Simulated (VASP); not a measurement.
VASP runs on Bi2Se3 (space group R-3m) share one base input (PBE GGA, plane waves, VASP's PBE PAW potentials (set 64)) and change the settings named in each case.

File POSCAR:
```
Bi2Se3
1.0
  2.0611060000   1.1899800000   9.8116220000
 -2.0611060000   1.1899800000   9.8116220000
  0.0000000000  -2.3799610000   9.8116220000
Bi Se
2 3
Cart
  0.0000000000  -0.0000003984  11.7280280090
 -0.0000000000  -0.0000006016  17.7068379910
  0.0000000000   0.0000000000   0.0000000000
 -0.0000000000  -0.0000002157   6.3496009889
  0.0000000000  -0.0000007843  23.0852650111
```

File KPOINTS:
```
Automatic mesh
0
Gamma
6 6 6
0 0 0
```

**INCAR**
```
SYSTEM = Bi2Se3
GGA = PE   # PBE
LWAVE = F
LREAL = F
SIGMA = 0.02
NELM = 100
LASPH = T   # aspherical one-centre terms
ISMEAR = 0   # Gaussian
LCHARG = F
EDIFF = 1E-6   # SCF stop (eV)
ENCUT = 300
ALGO = Normal   # blocked Davidson
LMAXMIX = 4   # l cut-off of mixed one-centre charges
ISIF = 2
PREC = Accurate
```

POTCAR, in this order: Bi_d Se (PBE.64 set). Program: vasp_std.

| change | E(σ→0) (eV/atom) | pressure (GPa) | largest force (eV/Å) | gap on the mesh (eV) |
|---|---|---|---|---|
| base run | -4.0304 | 2.87 | 0.366 | 0.42 |
| EDIFF = 1E-12 | -4.0304 | 2.87 | 0.366 | 0.42 |
| ENCUT = 180 | -3.7333 | -31.31 | 0.367 | 0.42 |
| NBANDS = 25 | -4.0304 | 2.87 | 0.366 | 0.42 |
| ISYM = 0 | -4.0304 | 2.87 | 0.366 | 0.42 |
| GGA removed, LMIXTAU = .TRUE., METAGGA = R2SCAN | -32.4076 | (withheld) | (withheld) | (withheld) |
| ENCUT = 120 | 12.0236 | -557.92 | 1.074 | 0.28 |

Task: Complete the blanks.

Result: 
- GGA removed, LMIXTAU = .TRUE., METAGGA = R2SCAN, pressure (GPa): 1.73
- GGA removed, LMIXTAU = .TRUE., METAGGA = R2SCAN, largest force (eV/Å): 0.163
- GGA removed, LMIXTAU = .TRUE., METAGGA = R2SCAN, gap on the mesh (eV): 0.70

Energies of different potentials or functionals have different zeros.  Unless said otherwise, spin-orbit coupling is left out, though it shifts the bands of the heavy elements here.

Left out are runs that ran out of time, are held back, or changed the cell or the kind of run, fixed moments of cells without a moment, rows past the twelfth, gaps on odd meshes, pressures of charged cells and columns that move by less than the noise.

The structure comes from a computed database's Bi2Se3 entry; how it stands against other phases isn't given here. The cell was not relaxed at this level, forces remain on its atoms, its lattice was scaled by up to 2.5 %.
